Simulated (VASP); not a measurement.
A convergence study with VASP on MnNi3 (space group Pmm2): a few settings are varied, all else stays as given below, so the limit is that of these other settings. The cell's lengths are 1 % over those of the tabulated start and one atom is moved, so it is off equilibrium.

```yaml
crystal:
  lattice:
    - [3.57890, 0.00000, 0.00000]
    - [0.00000, 3.57890, 0.00000]
    - [0.00000, 0.00000, 3.57890]
  atoms:
    - { symbol: Mn, position: [0.00000, 0.00000, 0.00000] }
    - { symbol: Ni, position: [0.00000, 0.50000, 0.50000] }
    - { symbol: Ni, position: [0.50000, 0.00000, 0.50000] }
    - { symbol: Ni, position: [0.51693, 0.50000, 0.00000] }
```

Computed with PBEsol GGA, VASP's PBE PAW potentials (set 64) (plane waves; VASP 6.6.1). The last row used: 550 eV cut-off, 8×8×8 Γ-centred mesh, first-order Methfessel-Paxton smearing of 0.10 eV, potentials Mn_pv Ni.

Other spin orders were not tried in this run.

```tsv
setting	E (eV/atom)	pressure (GPa)	largest force (eV/Å)	moment (μB)	electronic steps
ALGO = Normal, EDIFF = 1E-2	-7.0828	0.85	0.489	4.819	12
ALGO = Normal, EDIFF = 1E-3	-7.0830	-14.69	0.484	4.968	15
ALGO = Normal, EDIFF = 1E-4	-7.0831	-10.11	0.486	4.976	17
ALGO = Normal, EDIFF = 1E-5	-7.0831	-10.18	0.486	4.977	18
ALGO = Normal, EDIFF = 1E-6	-7.0831	-10.23	0.486	4.979	19
ALGO = Normal, EDIFF = 1E-7	-7.0831	-10.26	0.486	4.978	21
ALGO = Normal, EDIFF = 1E-8	-7.0831	-10.26	0.486	4.978	24
ALGO = Normal, EDIFF = 1E-9	-7.0831	-10.26	0.486	4.978	26
ALGO = Fast, EDIFF = 1E-2	-7.0831	-4.35	0.489	4.782	12
ALGO = Fast, EDIFF = 1E-3	-7.0830	-12.09	0.486	4.971	15
ALGO = Fast, EDIFF = 1E-4	-7.0831	-10.58	0.486	4.981	16
ALGO = Fast, EDIFF = 1E-5	-7.0831	-10.11	0.486	4.977	18
ALGO = Fast, EDIFF = 1E-6	-7.0831	-10.24	0.486	4.978	19
ALGO = Fast, EDIFF = 1E-7	-7.0831	-10.26	0.486	4.978	22
ALGO = Fast, EDIFF = 1E-8	-7.0831	-10.26	0.486	4.978	24
ALGO = Fast, EDIFF = 1E-9	-7.0831	-10.26	0.486	4.978	27
ALGO = All, EDIFF = 1E-3	-7.0830	-10.30	0.482	4.977	19
ALGO = All, EDIFF = 1E-4	-7.0831	-10.22	0.486	4.976	22
ALGO = All, EDIFF = 1E-5	-7.0831	-10.28	0.486	4.978	26
ALGO = All, EDIFF = 1E-6	-7.0831	-10.26	0.486	4.978	28
ALGO = All, EDIFF = 1E-7	-7.0831	-10.27	0.486	4.978	31
ALGO = All, EDIFF = 1E-8	-7.0831	-10.26	0.486	4.978	35
ALGO = All, EDIFF = 1E-9	-7.0831	-10.26	0.486	4.978	40
```

Left out are rungs that failed or repeat a setting and relaxations that didn't move; long series are thinned to 24 rows.

The structure comes from a computed database's MnNi3 entry (space group no. 221); how it stands against other phases isn't given here. The cell was not relaxed at this level, it is distorted from the ideal structure.
